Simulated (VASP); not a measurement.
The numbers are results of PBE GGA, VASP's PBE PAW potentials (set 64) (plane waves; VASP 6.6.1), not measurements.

The input files of a VASP run:

### INCAR
```
ALGO  =  Normal
EDIFF  =  1E-7
ENCUT  =  520
GGA  =  PE
ISIF  =  2
ISMEAR  =  0
LASPH  =  T
LCHARG  =  F
LMAXMIX  =  4
LREAL  =  F
LWAVE  =  F
NELM  =  100
PREC  =  Accurate
SIGMA  =  0.05
SYSTEM  =  ZnTe
```

File KPOINTS:
```
Automatic mesh
0
Gamma
7 7 7
0 0 0
```

File POSCAR:
```
ZnTe
1
    0.0000000000     3.1225409424     3.1225409424
    3.1225409424     0.0000000000     3.1225409424
    3.1225409424     3.1225409424     0.0000000000
Zn Te
1 1
Direct
  0.0000000000   0.0000000000   0.0000000000
  0.2500000000   0.2500000000   0.2500000000
```

POTCAR, in this order: Zn Te (PBE.64 set). Program: vasp_std.

Unless said otherwise, spin-orbit coupling is left out, though it shifts the bands of the heavy elements here.

### Question
What does the run give for the energy per atom (σ→0), pressure, band gap (on the k-mesh)?

### Answer

```
Item                               Value
------------------------  --------------
energy per atom (σ→0)     -2.589 eV/atom
band gap (on the k-mesh)         0.93 eV
pressure                       -1.21 GPa
```

### OSZICAR
```
...
DAV:   9    -0.517877798478E+01   -0.26256E-03   -0.10284E-03   560   0.305E-01    0.118E-01
DAV:  10    -0.517879783640E+01   -0.19852E-04   -0.71825E-05   643   0.839E-02    0.889E-02
DAV:  11    -0.517885269486E+01   -0.54858E-04   -0.90477E-05   545   0.659E-02    0.515E-02
DAV:  12    -0.517885313227E+01   -0.43741E-06   -0.38378E-06   664   0.320E-02    0.183E-02
DAV:  13    -0.517885346840E+01   -0.33613E-06   -0.20410E-07   460   0.541E-03    0.134E-02
DAV:  14    -0.517885431255E+01   -0.84415E-06   -0.96961E-07   535   0.615E-03    0.127E-03
DAV:  15    -0.517885432948E+01   -0.16926E-07   -0.14288E-08   430   0.129E-03
   1 F= -.51788543E+01 E0= -.51788543E+01  d E =-.528736E-15
```

The compound is ZnTe in the zinc blende structure. This cell is one point of a volume scan, at 1.03 of the reference volume.
